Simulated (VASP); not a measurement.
# LuSe2 (R-3m) in VASP: notebook, part 2 of 2

VASP 6.6.1. Earlier steps stand in the parts before.

### 3 Single point, PBEsol

This run uses another cell than the first one, of 25.78 Å³/atom.

File INCAR:

```
PREC = Accurate ; ENCUT = 520
EDIFF = 1E-7 ; ISMEAR = 0
SIGMA = 0.05 ; LREAL = False
LASPH = True ; NELM = 100
ALGO = Normal ; ISIF = 2
LWAVE = False ; LCHARG = False
GGA = PS ; NBANDS = 26
```

File KPOINTS:

```
regular mesh
0
Gamma
  10 10 10
```

File POSCAR:

```
LuSe2
1.0
    2.0422302706      1.1790821965      5.3521560667
   -2.0422302706      1.1790821965      5.3521560667
    0.0000000000     -2.3581643929      5.3521560667
Lu Se
1 2
Direct
    0.0000000000      0.0000000000      0.0000000000
    0.2443042974      0.2443042974      0.2443042974
    0.7556957026      0.7556957026      0.7556957026
```

Potentials or basis: VASP PAW PBE potentials, release 64 (Lu, Se).

Run with:

```bash
$ cat potpaw_PBE.64/Lu/POTCAR potpaw_PBE.64/Se/POTCAR > POTCAR
$ mpirun -np 1 vasp_std > vasp.out
```

OUTCAR:

```text
PREC = Accurate
   ENCUT = 520
   EDIFF = 1E-7
   ISMEAR = 0
   LREAL = False
   LASPH = True
   NELM = 100
   ISIF = 2
   GGA = PS

 ion  position               nearest neighbor table
   1  0.000  0.000  0.000-   3 2.76   2 2.76   3 2.76   3 2.76   2 2.76   2 2.76
   2  0.244  0.244  0.244-   1 2.76   1 2.76   1 2.76
   3  0.756  0.756  0.756-   1 2.76   1 2.76   1 2.76

  LATTYP: Found a trigonal (rhomboedric) cell.
 ALAT       =     5.8486335042
 COS(alpha) =     0.7561455988

  Lattice vectors:

 A1 = (   2.0422302706,   1.1790821965,   5.3521560667)
 A2 = (  -2.0422302706,   1.1790821965,   5.3521560667)
 A3 = (   0.0000000000,  -2.3581643929,   5.3521560667)

Analysis of symmetry for initial positions (statically):
=====================================================================
 Subroutine PRICEL returns:
 Original cell was already a primitive cell.

 Routine SETGRP: Setting up the symmetry group for a
 trigonal (rhombohedral) supercell.

 Subroutine GETGRP returns: Found 12 space group operations
 (whereof 12 operations were pure point group operations)
 out of a pool of 12 trial point group operations.

The static configuration has the point symmetry D_3d.

Analysis of symmetry for dynamics (positions and initial velocities):
=====================================================================
 Subroutine PRICEL returns:
 Original cell was already a primitive cell.

 Routine SETGRP: Setting up the symmetry group for a
 trigonal (rhombohedral) supercell.

 Subroutine GETGRP returns: Found 12 space group operations
 (whereof 12 operations were pure point group operations)
 out of a pool of 12 trial point group operations.

The dynamic configuration has the point symmetry D_3d.

 Subroutine INISYM returns: Found 12 space group operations
 (whereof 12 operations are pure point group operations),
 and found     1 'primitive' translations
[... 107 lines left out ...]
   PSTRESS=    0.0 pullay stress
   NELECT =      37.0000    total number of electrons
   NUPDOWN=      -1.0000    fix difference up-down
   EMIN   =  10.00;   EMAX   =-10.00  energy-range for DOS
   EFERMI =   0.00;   METHOD = LEGACY
   ISMEAR =     0;   SIGMA  =   0.05  broadening in eV -4-tet -1-fermi 0-gaus
   EFERMI_NEDOS =   21; number of points for ismear=-14 and -15
   IALGO  =     38    algorithm
   IMIX   =      4    mixing-type and parameters
     AMIX     =   0.40;   BMIX     =  1.00
     AMIX_MAG =   1.60;   BMIX_MAG =  1.00
  volume/ion in A,a.u.               =      25.78       173.94
  Fermi-wavevector in a.u.,A,eV,Ry     =   1.280459  2.419717 22.307788  1.639576
  Thomas-Fermi vector in A             =   2.412886
   LORBIT       =      0    0 simple, 1 ext, 2 COOP (PROOUT), +10 PAW based schemes
   GGA     = PS    functional components
   LHFCALC =     F    Hartree Fock is set to
   AEXX    =    0.0000 exact exchange contribution
   IVDW    =     0    specifies the selected vdW correction
   LEPSILON=     F    determine dielectric tensor
   LRPA    =     F    only Hartree local field effects (RPA)
 non-spin polarized calculation
 Gauss-broadening in eV      SIGMA  =   0.05
  energy-cutoff  :      520.00
  volume of cell :       77.33
 maximum number of plane-waves:      2114
 NGX is ok and might be reduce to    48
   NGX = 21   NGY = 21   NGZ = 21

 number of electron      36.9999999 magnetization

 Free energy of the ion-electron system (eV)
  ---------------------------------------------------
  ext. energy  EPLUGINS =         0.00000000
  ---------------------------------------------------
  free energy    TOTEN  =       -16.31961701 eV

  energy without entropy =      -16.31653342  energy(sigma->0) =      -16.31807522

 E-fermi :   1.9241     XC(G=0):  -9.9300

 val. band max:        1.9174675091   @ k =   0.3000   0.1000   0.0000
 cond. band min:       1.9284751409   @ k =   0.3000   0.3000   0.2000
 fundamental gap:      0.0110076319
 Fermi energy:         1.9241239494

 k-point     1 :       0.0000    0.0000    0.0000
  band No.  band energies     occupation
      1     -53.3499      2.00000
      2     -24.1029      2.00000
      3     -23.9971      2.00000
      4     -23.9971      2.00000
      5     -10.9258      2.00000
      6      -9.1280      2.00000
[... 685 lines left out ...]
     25       9.0145      0.00000
     26       9.2163      0.00000

 [... further k-points ...]
[... 5 lines left out ...]
  --------------------------------------------------------------------------------------
  -------------------------------------------------------------------------------------
  Total        0.1120557      0.1120557      0.1096480      0.0000000      0.0000000      0.0000000
  in kB        2.3217514      2.3217514      2.2718641      0.0000000      0.0000000      0.0000000
  external PRESSURE =       2.3051223 kB  Pullay stress =       0.0000000 kB

 VOLUME and BASIS-vectors are now :
 -----------------------------------------------------------------------------
  energy-cutoff  :      520.00
  volume of cell :       77.33
      direct lattice vectors                 reciprocal lattice vectors
     2.042230271  1.179082197  5.352156067     0.244830374  0.141352882  0.062280197
    -2.042230271  1.179082197  5.352156067    -0.244830374  0.141352882  0.062280197
     0.000000000 -2.358164393  5.352156067     0.000000000 -0.282705764  0.062280197

 POSITION                                       TOTAL-FORCE (eV/Angst)
 -----------------------------------------------------------------------------------
      0.00000      0.00000      0.00000         0.000000      0.000000     -0.000000
      0.00000      0.00000      3.92266         0.000000     -0.000000     -0.027563
      0.00000      0.00000     12.13380         0.000000      0.000000      0.027563
 -----------------------------------------------------------------------------------
    total drift:                                0.000000      0.000000      0.000000

  FREE ENERGIE OF THE ION-ELECTRON SYSTEM (eV)
  ---------------------------------------------------
  free  energy   TOTEN  =       -16.3196170133 eV

  energy  without entropy=      -16.3165334226  energy(sigma->0) =      -16.31807522
```

It took 18 min on 1 thread of AMD EPYC, shared host; peak memory 0.47 GiB.

What came out:

```yaml
Free_energy: -16.3196 eV
Pressure: 0.2 GPa
Largest_force: 0.028 eV/Å
Band_gap_on_the_k_mesh: zero (an odd number of electrons rules out a gap without spin polarisation)
```

Forces on the atoms (eV/Å):
```
Lu   0.000  0.000  0.000
Se   0.000  0.000 -0.028
Se   0.000  0.000  0.028
```

Levels at points of the mesh, in eV from the Fermi level:
| k point | band 16 | band 17 | band 18 | band 19 | band 20 | band 21 | band 22 | band 23 |
| --- | --- | --- | --- | --- | --- | --- | --- | --- |
| (0.00, 0.00, 0.00) | -2.17 | 0.35 | 0.35 | 1.17 | 3.20 | 3.20 | 3.99 | 4.82 |
| (0.50, 0.00, 0.00) | -2.37 | -2.03 | -1.21 | -0.59 | 3.26 | 4.76 | 4.91 | 6.37 |
| (0.50, 0.50, 0.00) | -1.48 | -1.23 | -0.22 | 0.16 | 1.95 | 4.28 | 5.00 | 5.96 |
| (0.50, 0.50, 0.50) | -1.84 | -1.44 | -0.30 | -0.30 | 2.84 | 3.37 | 3.37 | 5.99 |

Caveat: the PAW data sets were made with another functional, which shifts forces and pressure a little; spin-orbit coupling is left out, which moves the levels of the heavy elements.

### 4 Relaxation of shape and atoms at fixed volume, PBEsol (24.74 Å³/atom)

This run uses another cell than the first one, of 24.74 Å³/atom.

File INCAR:

```
SYSTEM = LuSe2
PREC     = Accurate       ! precision mode
ENCUT    = 600            ! plane-wave cutoff, eV
EDIFF    = 1E-6           ! SCF threshold, eV
ISMEAR   = 0              ! smearing method
SIGMA    = 0.05           ! smearing width, eV
LREAL    = .False.        ! projectors in reciprocal space
LASPH    = .True.         ! aspherical terms in the spheres
NELM     = 100            ! most SCF steps
ALGO     = Normal         ! electronic algorithm
ISIF     = 4              ! what is computed and relaxed
LWAVE    = .False.        ! write WAVECAR
LCHARG   = .False.        ! write CHGCAR
GGA      = PS             ! functional
IBRION   = 2              ! ionic algorithm
NSW      = 60             ! ionic steps
EDIFFG   = -0.01          ! ionic threshold
```

File KPOINTS:

```
Automatic mesh
0
Gamma
  10 10 10
  0 0 0
```

File POSCAR:

```
LuSe2
1.0
    2.0166389607      1.1643070469      5.2693022844
   -2.0166389607      1.1643070469      5.2693022844
    0.0000000000     -2.3286140935      5.2693022845
Lu Se
1 2
Direct
    0.0000000000      0.0000000000      0.0000000000
    0.2432445016      0.2432445016      0.2432445016
    0.7567554984      0.7567554984      0.7567554984
```

Run with:

```bash
$ cat potpaw_PBE.64/Lu/POTCAR potpaw_PBE.64/Se/POTCAR > POTCAR
$ mpirun -np 1 vasp_std > vasp.out
```

Run time: 13 min. Hardware: 1 thread of Intel Xeon 6975P-C (Granite Rapids), shared host; peak memory 0.52 GiB.

It converged, with:

- Free energy: -16.3012 eV
- Energy gained by relaxing: 1.4 meV/atom
- Ionic steps: 6
- Pressure after relaxing: 2.0 GPa
- Band gap on the k mesh: zero (an odd number of electrons rules out a gap without spin polarisation)

Step by step:
```tsv
step	energy change (eV)	largest force (eV/Å)	pressure (GPa)	volume (Å³)
1	0.0000	0.1638	2.61	74.23
2	-0.0024	0.1009	2.40	74.23
3	-0.0040	0.0121	1.99	74.23
4	-0.0040	0.0085	2.00	74.23
5	-0.0041	0.0074	1.99	74.23
6	-0.0043	0.0017	2.00	74.23
```

Final structure:
```yaml
crystal:
  lattice:
    - [2.02678, 1.17016, 5.21668]
    - [-2.02678, 1.17016, 5.21668]
    - [0.00000, -2.34033, 5.21668]
  atoms:
    - { symbol: Lu, position: [0.00000, 0.00000, 0.00000] }
    - { symbol: Se, position: [0.24195, 0.24195, 0.24195] }
    - { symbol: Se, position: [0.75805, 0.75805, 0.75805] }
```

Levels at points of the mesh, in eV from the Fermi level:
```
           k point  band 15  band 16  band 17  band 18  band 19  band 20  band 21  band 22
(0.00, 0.00, 0.00)    -2.33    -2.33     0.34     0.34     1.19     3.08     3.08     4.11
(0.50, 0.00, 0.00)    -2.65    -2.60    -2.27    -1.26    -0.57     3.29     4.80     4.89
(0.50, 0.50, 0.00)    -3.35    -1.68    -1.26    -0.17     0.24     1.74     4.27     4.99
(0.50, 0.50, 0.50)    -1.91    -1.91    -1.57    -0.47    -0.47     2.63     3.29     3.29
```

Caveat: the PAW data sets were made with another functional, which shifts forces and pressure a little; spin-orbit coupling is left out, which moves the levels of the heavy elements.

### 5 The runs side by side

| task | cell | cutoff (eV) | gap on the mesh (eV) | pressure (GPa) | largest force (eV/Å) |
| --- | --- | --- | --- | --- | --- |
| relaxation of cell and atoms | relaxed from a = 6.710 Å, angles 36.0°, 3 atoms, atomic positions A | 600 | none | 0.0 | 0.01 |
| single point | a = 5.849 Å, angles 40.9°, 3 atoms, atomic positions B | 520 | none | 0.2 | 0.03 |
| relaxation of shape and atoms at fixed volume | relaxed from a = 5.761 Å, angles 41.0°, 3 atoms, atomic positions C | 600 | none | 2.0 | - |

Alike in all rows: level PBEsol; potentials or basis VASP PAW PBE potentials, release 64 (Lu, Se); no spin polarisation; k mesh 10 × 10 × 10; smearing gaussian 0.05 eV.

Caveats: the PAW data sets were made with another functional, which shifts forces and pressure a little; spin-orbit coupling is left out, which moves the levels of the heavy elements; the volume moved by over 15 % at a fixed basis, so the end points are rough (at least some runs).

Absolute energies hang on the potentials; compare differences alone.
